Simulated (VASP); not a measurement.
OSZICAR of a VASP run on GaP (zinc blende):

OSZICAR:
```
       N       E                     dE             d eps       ncg     rms          rms(c)
DAV:   1     0.820910938881E+02    0.82091E+02   -0.92753E+03   942   0.211E+03
DAV:   2    -0.373764107324E+01   -0.85829E+02   -0.82342E+02   985   0.338E+02
DAV:   3    -0.962317998941E+01   -0.58855E+01   -0.58396E+01  1143   0.762E+01
DAV:   4    -0.971764049753E+01   -0.94461E-01   -0.94409E-01  1077   0.101E+01
DAV:   5    -0.971979558170E+01   -0.21551E-02   -0.21550E-02  1182   0.136E+00    0.549E+00
DAV:   6    -0.938477913666E+01    0.33502E+00   -0.49720E-01  1445   0.190E+01    0.354E+00
DAV:   7    -0.931356953218E+01    0.71210E-01   -0.17968E-01  1286   0.421E+00    0.127E+00
DAV:   8    -0.931030425299E+01    0.32653E-02   -0.17973E-02  1070   0.222E+00    0.381E-01
DAV:   9    -0.931036245619E+01   -0.58203E-04   -0.14887E-03  1210   0.684E-01    0.690E-02
DAV:  10    -0.931033749169E+01    0.24964E-04   -0.10289E-04  1270   0.114E-01    0.233E-02
DAV:  11    -0.931035344954E+01   -0.15958E-04   -0.19276E-05  1005   0.575E-02    0.613E-03
DAV:  12    -0.931035338833E+01    0.61202E-07   -0.14257E-06   851   0.225E-02
   1 F= -.32694077E+01 E0= -.32694077E+01  d E =-.326941E+01
```

Task: Which electronic solver shows in the log?

Result: It is blocked Davidson (ALGO = Normal, or the opening steps of other solvers). The INCAR had ALGO = Normal.

Task: Can the final energy be trusted as converged?

Result: The calculation finished and met its thresholds. It stopped with EDIFF = 1E-6, NELM = 100, NSW = 40 and EDIFFG = -0.02 after 1 ionic step (PBEsol GGA, plane waves, VASP's PBE PAW potentials (set 64)).

The compound is GaP in the zinc blende structure. This run itself relaxes the cell under an external pressure of 30 GPa (PSTRESS = 300), from a start already relaxed at that pressure. The F in the last line is therefore the enthalpy E + PV (-3.269 eV), while the energy itself is that of the last electronic step (-9.310 eV).
